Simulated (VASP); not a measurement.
Calculation: revPBE GGA, VASP's PBE PAW potentials (set 64) (plane waves; VASP).

Input for VASP

**INCAR**
```
! general
SYSTEM  = InN
PREC    = Accurate
ENCUT   = 400
LREAL   = .False.   ! projection in real space or not
LASPH   = .True.   ! aspherical one-centre terms

! electronic loop
EDIFF   = 1E-6   ! SCF stop (eV)
NELM    = 100   ! most electronic steps
ALGO    = Normal
LMAXMIX = 4   ! l cut-off of mixed one-centre charges

! smearing
ISMEAR  = -1   ! Fermi-Dirac
SIGMA   = 0.136   ! width (eV)

! functional
GGA     = RE

! ions
ISIF    = 2   ! forces and stress, cell fixed

! output
LWAVE   = .False.
LCHARG  = .False.
```

File KPOINTS:
```
Regular mesh
0
G
  15 15 15
0.5 0.5 0.5
```

POSCAR:
```
InN
1
    0.0000000000     2.4879290000     2.4879290000
    2.4879290000     0.0000000000     2.4879290000
    2.4879290000     2.4879290000     0.0000000000
In N
1 1
Direct
  0.0000000000   0.0000000000   0.0000000000
  0.2500000000   0.2500000000   0.2500000000
```

POTCAR, in this order: In_d N (PBE.64 set). Program: vasp_std.

Q: What will the output report for the number of irreducible k-points (NKPTS), largest plane-wave count, number of space-group operations, FFT grid (NGX, NGY, NGZ)?

A: 
```json
{
 "number of irreducible k-points (NKPTS)": "344",
 "largest_plane_wave_count": "571",
 "number_of_space_group_operations": "24",
 "FFT grid (NGX, NGY, NGZ)": "24 × 24 × 24"
}
```

The structure comes from a computed database's InN entry; how it stands against other phases isn't given here. The cell was not relaxed at this level.
